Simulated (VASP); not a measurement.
Method: PBE GGA, VASP's PBE PAW potentials (set 64) (plane waves; VASP 6.6.1).

Gaps are without spin-orbit coupling.

Question: Order these relaxed crystals by band gap, smallest first: RuSi, P2_13 (198); HgS, P3_221 (154); CdS, F-43m (216); AgI, P6_3mc (186).

Answer: RuSi, P2_13 (198) (0.22 eV), CdS, F-43m (216) (1.05 eV), AgI, P6_3mc (186) (1.37 eV), HgS, P3_221 (154) (1.76 eV)
